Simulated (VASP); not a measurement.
Input for VASP

File KPOINTS:
```
Automatic mesh
0
Gamma
6 6 6
0 0 0
```

**POSCAR**
```
PbTe
1
    0.0000000000     3.2300000000     3.2300000000
    3.2300000000     0.0000000000     3.2300000000
    3.2300000000     3.2300000000     0.0000000000
Te Pb
1 1
Direct
  0.4891640867   0.5108359133   0.5263157895
  0.0000000000   0.0000000000   0.0000000000
```

**INCAR**
```
SYSTEM = PbTe
PREC = Accurate
ENCUT = 400
EDIFF = 1E-6
NELM = 100
ALGO = Normal
LREAL = .FALSE.
LASPH = .TRUE.
ISMEAR = 0
SIGMA = 0.05
GGA = PE
LMAXMIX = 4
LWAVE = .FALSE.
LCHARG = .FALSE.
ISIF = 2
IBRION = 2
NSW = 0
EDIFFG = -0.01
```

POTCAR, in this order: Te Pb_d (PBE.64 set). Program: vasp_std.

What VASP printed:

standard output:
```
 POSCAR found type information on POSCAR TePb
 POSCAR found :  2 types and       2 ions
 Reading from existing POTCAR
 Reading from existing POTCAR
 LDA part: xc-table for (Slater+PW92), standard interpolation
 POSCAR, INCAR and KPOINTS ok, starting setup
 WAVECAR not read
 entering main loop
       N       E                     dE             d eps       ncg     rms          rms(c)
DAV:   1     0.140244516663E+03    0.14024E+03   -0.80322E+03  1904   0.114E+03
DAV:   2     0.261850438234E+01   -0.13763E+03   -0.13486E+03  2024   0.308E+02
DAV:   3    -0.736485767189E+01   -0.99834E+01   -0.98793E+01  2534   0.913E+01
DAV:   4    -0.760495135332E+01   -0.24009E+00   -0.24002E+00  2300   0.176E+01
DAV:   5    -0.761306801876E+01   -0.81167E-02   -0.81166E-02  2506   0.273E+00    0.344E+00
DAV:   6    -0.749743454341E+01    0.11563E+00   -0.27643E-01  2532   0.429E+00    0.216E+00
DAV:   7    -0.749444433044E+01    0.29902E-02   -0.88131E-02  2448   0.171E+00    0.936E-01
DAV:   8    -0.749600027607E+01   -0.15559E-02   -0.95092E-03  2168   0.113E+00    0.158E-01
DAV:   9    -0.749603540956E+01   -0.35133E-04   -0.90370E-04  2858   0.349E-01    0.547E-02
DAV:  10    -0.749607843362E+01   -0.43024E-04   -0.11526E-04  1940   0.846E-02    0.217E-02
DAV:  11    -0.749608691597E+01   -0.84823E-05   -0.28047E-05  2198   0.452E-02    0.122E-02
DAV:  12    -0.749608687374E+01    0.42227E-07   -0.16490E-06  1970   0.115E-02
   1 F= -.74960869E+01 E0= -.74960869E+01  d E =-.948232E-13
```

OUTCAR:
```
------------------------ aborting loop because EDIFF is reached ----------------------------------------
  FORCE on cell =-STRESS in cart. coord.  units (eV):
  Direction    XX          YY          ZZ          XY          YZ          ZX
  --------------------------------------------------------------------------------------
  Total        1.1211596      0.9221235      0.8805635      0.0167426      0.0000000      0.0000000
  in kB       26.6526534     21.9210886     20.9331080      0.3980118      0.0000000      0.0000000
  external PRESSURE =      23.1689500 kB  Pullay stress =       0.0000000 kB
  volume of cell :       67.40
      direct lattice vectors                 reciprocal lattice vectors
     0.000000000  3.230000000  3.230000000    -0.154798762  0.154798762  0.154798762
     3.230000000  0.000000000  3.230000000     0.154798762 -0.154798762  0.154798762
     3.230000000  3.230000000  0.000000000     0.154798762  0.154798762 -0.154798762
  FREE ENERGIE OF THE ION-ELECTRON SYSTEM (eV)
  ---------------------------------------------------
  free  energy   TOTEN  =        -7.4960868737 eV

  energy  without entropy=       -7.4960868737  energy(sigma->0) =       -7.49608687
```
(Selected blocks of OUTCAR.)

Task: Read input and log: which fault does this run have?
A) NSW = 0, so the ions never move
B) the tetrahedron method needs a mesh, and KPOINTS holds a single point
C) NSW is too small for the relaxation to finish
D) the mesh has unequal divisions along equivalent axes and breaks the lattice's symmetry

Result: A, NSW = 0, so the ions never move. The run ends without an error. Against the sound run, the energy per atom (σ→0) goes up by 0.003 eV/atom; the pressure increases by 0.20 GPa; the band gap rises by 0.05 eV.

To mend it, set NSW = 40.

The mended run (PBE GGA, plane waves, VASP's PBE PAW potentials (set 64)) converges, and its OSZICAR ends with
```
   5 F= -.75012466E+01 E0= -.75012466E+01  d E =-.515974E-02
```

The compound is PbTe in the rock salt structure. The cell was not relaxed at this level, atoms are displaced from their ideal sites.
